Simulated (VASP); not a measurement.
# LiTmH4 (Immm) in VASP: notebook

The runs below take LiTmH4 through relaxation of cell and atoms, with PBE.

Program: VASP 6.6.1. These are calculated values, not measurements. Logs are shortened: lines on timing, memory, paths and dates and some standing lists are left out, and cuts for length are marked.

### Step 1. The cell of the first run

Symmetry: Immm, No. 71, orthorhombic system. Conventional cell: a = 3.619 Å, b = 4.939 Å, c = 8.262 Å, α = 90.00°, β = 90.00°, γ = 90.00°. Li (site symmetry mmm) has 8 H at 1.94 to 2.56 Å within 2.6 Å. Within 2.6 Å of Tm (site symmetry mmm) lie 8 H at 1.93 to 2.57 Å. Within 2.0 Å of H (site symmetry mm2) lie 1 H at 1.40 Å and 2 Li at 1.94 Å. H (site symmetry mm2) has 1 H at 1.34 Å within 1.8 Å.

The cell was built from a structure type or drawn by symmetry, and may not be a known phase.

### Step 2. Relaxation of cell and atoms, PBE

Input file INCAR:

```
PREC     = Accurate       # precision mode
ENCUT    = 750            # plane-wave cutoff, eV
EDIFF    = 1E-7           # SCF threshold, eV
ISMEAR   = 0              # smearing method
SIGMA    = 0.15           # smearing width, eV
LREAL    = F              # projectors in reciprocal space
LASPH    = T              # aspherical terms in the spheres
NELM     = 200            # most SCF steps
ALGO     = Normal         # electronic algorithm
ISIF     = 3              # what is computed and relaxed
LWAVE    = F              # write WAVECAR
LCHARG   = F              # write CHGCAR
GGA      = PE             # functional
IBRION   = 2              # ionic algorithm
NSW      = 36             # ionic steps
EDIFFG   = -0.08          # ionic threshold
GGA_COMPAT= F            
NELMIN   = 4            
LMAXMIX  = 6              # l up to which the mixer works
```

Input file KPOINTS:

```
Automatic mesh
0
Gamma
  4 4 4
```

Input file POSCAR:

```
LiTmH4
1.0
   -1.8096480200      2.4696610300      4.1309808100
    1.8096480200     -2.4696610300      4.1309808100
    1.8096480200      2.4696610300     -4.1309808100
Li Tm H
1 1 4
Direct
    0.5000000000      0.5000000000      0.0000000000
    0.0000000000      0.0000000000      0.0000000000
    0.5844794800      0.0844794800      0.5000000000
    0.4155205200      0.9155205200      0.5000000000
    0.0809283100      0.5809283100      0.5000000000
    0.9190716900      0.4190716900      0.5000000000
```

Potentials or basis: VASP PAW PBE potentials, release 64 (Li_sv, Tm_3, H), 4f in core.

Launch:

```console
$ cat potpaw_PBE.64/Li_sv/POTCAR potpaw_PBE.64/Tm_3/POTCAR potpaw_PBE.64/H/POTCAR > POTCAR
$ mpirun -np 1 vasp_std > vasp.out
```

OUTCAR:

```text
PREC = Accurate
   ENCUT = 750
   EDIFF = 1E-7
   ISMEAR = 0
   LREAL = F
   LASPH = T
   NELM = 200
   ISIF = 3
   GGA = PE
   IBRION = 2
   NSW = 36
   EDIFFG = -0.08
   NELMIN = 4

 ion  position               nearest neighbor table
   1  0.500  0.500  0.000-   2 3.06   2 3.06   2 3.06   2 3.06
   2  0.000  0.000  0.000-   5 1.93   6 1.93   5 1.93   6 1.93   1 3.06   1 3.06   1 3.06   1 3.06

   3  0.584  0.084  0.500-
   4  0.416  0.916  0.500-
   5  0.081  0.581  0.500-   2 1.93   2 1.93
   6  0.919  0.419  0.500-   2 1.93   2 1.93

  LATTYP: Found a body centered orthorhombic cell.
 ALAT       =     3.6192960400
 B/A-ratio  =     1.3647189966
 C/A-ratio  =     2.2827537534

  Lattice vectors:

 A1 = (  -1.8096480200,   2.4696610300,   4.1309808100)
 A2 = (   1.8096480200,  -2.4696610300,   4.1309808100)
 A3 = (   1.8096480200,   2.4696610300,  -4.1309808100)

Analysis of symmetry for initial positions (statically):
=====================================================================
 Subroutine PRICEL returns:
 Original cell was already a primitive cell.

 Routine SETGRP: Setting up the symmetry group for a
 body centered orthorhombic supercell.

 Subroutine GETGRP returns: Found  8 space group operations
 (whereof  8 operations were pure point group operations)
 out of a pool of  8 trial point group operations.

The static configuration has the point symmetry D_2h.

Analysis of symmetry for dynamics (positions and initial velocities):
=====================================================================
 Subroutine PRICEL returns:
 Original cell was already a primitive cell.

 Routine SETGRP: Setting up the symmetry group for a
 body centered orthorhombic supercell.

 Subroutine GETGRP returns: Found  8 space group operations
 (whereof  8 operations were pure point group operations)
 out of a pool of  8 trial point group operations.

The dynamic configuration has the point symmetry D_2h.

 Subroutine INISYM returns: Found  8 space group operations
 (whereof  8 operations are pure point group operations),
 and found     1 'primitive' translations

----------------------------------------------------------------------------------------

                                     Primitive cell

  volume of cell :      73.8490

  direct lattice vectors                    reciprocal lattice vectors
    -1.809648020  2.469661030  4.130980810     0.000000000  0.202456934  0.121036631
     1.809648020 -2.469661030  4.130980810     0.276296824  0.000000000  0.121036631
     1.809648020  2.469661030 -4.130980810     0.276296824  0.202456934  0.000000000

  length of vectors
     5.141892065  5.141892065  5.141892065     0.235878520  0.301645157  0.342532838

  position of ions in fractional coordinates (direct lattice)
     0.500000000  0.500000000  0.000000000
     0.000000000  0.000000000  0.000000000
     0.584479480  0.084479480  0.500000000
     0.415520520  0.915520520  0.500000000
     0.080928310  0.580928310  0.500000000
     0.919071690  0.419071690  0.500000000

  ion indices of the primitive-cell ions
   primitive index   ion index
                 1           1
                 2           2
                 3           3
                 4           4
                 5           5
                 6           6

----------------------------------------------------------------------------------------

 KPOINTS: Automatic mesh

Automatic generation of k-mesh.
 Grid dimensions read from file:
 generate k-points for:    4    4    4

 Generating k-lattice:

  Cartesian coordinates                     Fractional coordinates (reciprocal lattice)
     0.000000000  0.050614233  0.030259158     0.250000000  0.000000000 -0.000000000
     0.069074206  0.000000000  0.030259158     0.000000000  0.250000000 -0.000000000
     0.069074206  0.050614233  0.000000000     0.000000000 -0.000000000  0.250000000

  Length of vectors
     0.058969630  0.075411289  0.085633209

  Shift w.r.t. Gamma in fractional coordinates (k-lattice)
     0.000000000  0.000000000  0.000000000

 Subroutine IBZKPT returns following result:
 ===========================================

 Found     18 irreducible k-points:

 Following reciprocal coordinates:
            Coordinates               Weight
  0.000000  0.000000  0.000000      1.000000
  0.250000  0.000000  0.000000      4.000000
  0.500000  0.000000  0.000000      2.000000
 -0.000000  0.250000  0.000000      4.000000
  0.250000  0.250000  0.000000      8.000000
  0.500000  0.250000  0.000000      8.000000
[... 10 lines left out ...]
 -0.250000 -0.250000  0.250000      2.000000
  0.500000  0.500000  0.500000      1.000000
   k-points           NKPTS =     18   k-points in BZ     NKDIM =     18   number of bands    NBANDS=     12
   number of dos      NEDOS =    301   number of ions     NIONS =      6
   total plane-waves  NPLWV = 110592
   dimension x,y,z NGX =    48 NGY =   48 NGZ =   48
   dimension x,y,z NGXF=    96 NGYF=   96 NGZF=   96
   ions per type =               1   1   4
   NGX,Y,Z   is equivalent  to a cutoff of  15.52, 15.52, 15.52 a.u.
   NGXF,Y,Z  is equivalent  to a cutoff of  31.04, 31.04, 31.04 a.u.
 SYSTEM =  unknown system
   PREC   = accura    normal or accurate (medium, high low for compatibility)
   ISTART =      0    job   : 0-new  1-cont  2-samecut
   ICHARG =      2    charge: 1-file 2-atom 10-const
   ISPIN  =      1    spin polarized calculation?
   LNONCOLLINEAR =      F non collinear calculations
   LSORBIT =      F    spin-orbit coupling
   LASPH  =      T    aspherical Exc in radial PAW
   ENCUT  =  750.0 eV  55.12 Ry    7.42 a.u.  11.48 11.48 11.48*2*pi/ulx,y,z
   NELM   =    200;   NELMIN=  4; NELMDL= -5     # of ELM steps
   EDIFF  = 0.1E-06   stopping-criterion for ELM
   LREAL  =      F    real-space projection
   EDIFFG = -.8E-01   stopping-criterion for IOM
   NSW    =     36    number of steps for IOM
   IBRION =      2    ionic relax: 0-MD 1-quasi-New 2-CG
   NFREE  =      1    steps in history (QN), initial steepest desc. (CG)
   ISIF   =      3    stress and relaxation
   ISYM   =      2    0-nonsym 1-usesym 2-fastsym
   POTIM  = 0.5000    time-step for ionic-motion
   TEBEG  =    0.0;   TEEND  =   0.0 temperature during run
   PSTRESS=    0.0 pullay stress
   NELECT =      16.0000    total number of electrons
   NUPDOWN=      -1.0000    fix difference up-down
   EMIN   =  10.00;   EMAX   =-10.00  energy-range for DOS
   EFERMI =   0.00;   METHOD = LEGACY
   ISMEAR =     0;   SIGMA  =   0.15  broadening in eV -4-tet -1-fermi 0-gaus
   EFERMI_NEDOS =   21; number of points for ismear=-14 and -15
   IALGO  =     38    algorithm
   IMIX   =      4    mixing-type and parameters
     AMIX     =   0.40;   BMIX     =  1.00
     AMIX_MAG =   1.60;   BMIX_MAG =  1.00
  volume/ion in A,a.u.               =      12.31        83.06
  Fermi-wavevector in a.u.,A,eV,Ry     =   0.983256  1.858084 13.154009  0.966792
  Thomas-Fermi vector in A             =   2.114400
   LORBIT       =      0    0 simple, 1 ext, 2 COOP (PROOUT), +10 PAW based schemes
   GGA     = PE    functional components
   LHFCALC =     F    Hartree Fock is set to
   AEXX    =    0.0000 exact exchange contribution
   IVDW    =     0    specifies the selected vdW correction
   LEPSILON=     F    determine dielectric tensor
   LRPA    =     F    only Hartree local field effects (RPA)
 conjugate gradient relaxation of ions
 non-spin polarized calculation
 Gauss-broadening in eV      SIGMA  =   0.15
  energy-cutoff  :      750.00
  volume of cell :       73.85
 maximum number of plane-waves:      3461
 NGX is ok and might be reduce to    48
   NGX = 23   NGY = 23   NGZ = 23

--------------------------------------- Ionic step        1  -------------------------------------------

 number of electron      16.0000001 magnetization

 Free energy of the ion-electron system (eV)
  ---------------------------------------------------
  ext. energy  EPLUGINS =         0.00000000
  ---------------------------------------------------
  free energy    TOTEN  =       -17.83558791 eV

  energy without entropy =      -17.81581965  energy(sigma->0) =      -17.82570378

------------------------ aborting loop because EDIFF is reached ----------------------------------------

  FORCE on cell =-STRESS in cart. coord.  units (eV):
  Direction    XX          YY          ZZ          XY          YZ          ZX
  --------------------------------------------------------------------------------------
  -------------------------------------------------------------------------------------
  Total        4.3263004     -5.5978349      3.4766457     -0.0000000      0.0000000      0.0000000
  in kB       93.8604489   -121.4467883     75.4269222     -0.0000000      0.0000000      0.0000000
  external PRESSURE =      15.9468609 kB  Pullay stress =       0.0000000 kB
[... 101 lines left out ...]
  FREE ENERGIE OF THE ION-ELECTRON SYSTEM (eV)
  ---------------------------------------------------
  free  energy   TOTEN  =       -19.8637338915 eV

  energy  without entropy=      -19.8542742013  energy(sigma->0) =      -19.85900405

[... ionic steps 4 to 10 ...]

--------------------------------------- Ionic step       11  -------------------------------------------

 number of electron      15.9999998 magnetization

------------------------ aborting loop because EDIFF is reached ----------------------------------------

  FORCE on cell =-STRESS in cart. coord.  units (eV):
  Direction    XX          YY          ZZ          XY          YZ          ZX
  --------------------------------------------------------------------------------------
  -------------------------------------------------------------------------------------
  Total        0.0986155     -0.2828761      0.1476690      0.0000000      0.0000000      0.0000000
  in kB        2.1645283     -6.2088950      3.2412125      0.0000000      0.0000000      0.0000000
  external PRESSURE =      -0.2677181 kB  Pullay stress =       0.0000000 kB
[... 65 lines left out ...]
  energy  without entropy=      -20.3550550876  energy(sigma->0) =      -20.35521792

--------------------------------------- Ionic step       13  -------------------------------------------

 number of electron      16.0000001 magnetization

 Free energy of the ion-electron system (eV)
  ---------------------------------------------------
  ext. energy  EPLUGINS =         0.00000000
  ---------------------------------------------------
  free energy    TOTEN  =       -20.36454065 eV

  energy without entropy =      -20.36426002  energy(sigma->0) =      -20.36440033

 E-fermi :   0.1416     XC(G=0):  -7.7950

 val. band max:       -0.1401973490   @ k =   0.2500   0.2500   0.2500
 cond. band min:       0.3904695534   @ k =   0.0000   0.0000   0.0000
 fundamental gap:      0.5306669024
 Fermi energy:         0.1415896506

 k-point     1 :       0.0000    0.0000    0.0000
  band No.  band energies     occupation
      1     -46.7952      2.00000
      2     -25.2504      2.00000
      3     -25.2424      2.00000
      4     -25.2341      2.00000
      5      -6.6730      2.00000
      6      -3.7362      2.00000
      7      -2.4449      2.00000
      8       0.3905      0.01895
      9       1.2636      0.00000
     10       3.0479      0.00000
     11       3.0921      0.00000
     12       3.9673      0.00000
[... 286 lines left out ...]
  FREE ENERGIE OF THE ION-ELECTRON SYSTEM (eV)
  ---------------------------------------------------
  free  energy   TOTEN  =       -20.3645406465 eV

  energy  without entropy=      -20.3642600155  energy(sigma->0) =      -20.36440033

 reached required accuracy - stopping structural energy minimisation
```

It took 3.9 min on 1 thread of Intel Xeon 6975P-C (Granite Rapids), shared host; peak memory 0.38 GiB.

Results:

```
Free energy                           : -20.3645 eV
Relaxed volume                        : 12.75 Å³/atom
Relaxed cell                          : a = 5.804 Å, b = 5.804 Å, c = 5.804 Å, α = 140.96°, β = 141.24°, γ = 56.19°
Space group after relaxing (to 0.1 Å) : I4/mmm (No. 139)
Energy gained by relaxing             : 421.5 meV/atom
Ionic steps                           : 13
Pressure after relaxing               : 0.0 GPa
Largest force after relaxing          : 0.049 eV/Å
Band gap on the k mesh                : zero (bands 8 and 9 overlap by 1.04 eV)
```

Forces in eV/Å, atoms in the order of the input:
```
Li   0.000  0.000  0.000
Tm   0.000  0.000  0.000
H    0.000  0.000 -0.049
H    0.000  0.000  0.049
H    0.000  0.000 -0.010
H    0.000  0.000  0.010
```

Stress tensor (GPa, compression positive):
```
-0.27  0.00  0.00
 0.00  0.07  0.00
 0.00  0.00  0.13
```

The path:
```tsv
step	energy change (eV)	largest force (eV/Å)	pressure (GPa)	volume (Å³)
1	0.0000	1.9193	1.59	73.85
2	-0.8843	1.4491	-1.19	75.02
3	-2.0281	0.5206	-4.47	76.51
4	-2.1763	0.3913	-4.91	76.69
5	-2.3881	0.5886	-0.31	70.36
6	-2.3905	0.5718	-0.80	70.92
7	-2.4516	0.3568	0.02	70.05
8	-2.4791	0.0647	1.24	69.01
9	-2.4925	0.0609	0.47	70.56
10	-2.4972	0.1513	-0.29	72.25
11	-2.5091	0.1460	-0.03	72.99
12	-2.5198	0.1343	0.56	74.42
13	-2.5290	0.0489	-0.02	76.50
```

Final structure:
```
Li Tm H
1.0
    -1.93927    1.92619    5.12014
     1.93927   -1.92619    5.12014
     1.93927    1.92619   -5.12014
Li Tm H
1 1 4
Direct
  0.50000 0.50000 0.00000
  0.00000 0.00000 0.00000
  0.60648 0.10648 0.50000
  0.39352 0.89352 0.50000
  0.10531 0.60531 0.50000
  0.89469 0.39469 0.50000
```

Levels at points of the mesh, in eV from the Fermi level:
```csv
k point,band 6,band 7,band 8,band 9,band 10,band 11
"(0.00, 0.00, 0.00)",-3.88,-2.59,0.25,1.12,2.91,2.95
"(0.50, 0.00, 0.00)",-3.63,-3.22,-1.27,1.20,2.27,3.40
"(0.00, 0.50, 0.00)",-3.68,-3.18,-1.32,1.27,2.25,3.42
"(0.50, 0.50, 0.00)",-3.25,-2.91,-2.42,-0.29,2.36,3.87
"(0.50, 0.50, 0.50)",-4.00,-3.68,0.75,2.59,3.13,3.17
```

Caveat: the k points lie up to 0.44 Å⁻¹ apart in the final cell, too coarse for converged energies and pressures of a metal; the electronic state changed during the relaxation; spin-orbit coupling is left out, which moves the levels of the heavy elements; the 4f electrons are frozen in the core, so they carry no moment and show no levels; the relaxation stopped at a loose force limit of 0.08 eV/Å, so its end isn't a converged minimum. Spin polarisation is off, so any magnetic state and its effect on volume and gap are missing.

(Continued in part 2 of 2.)
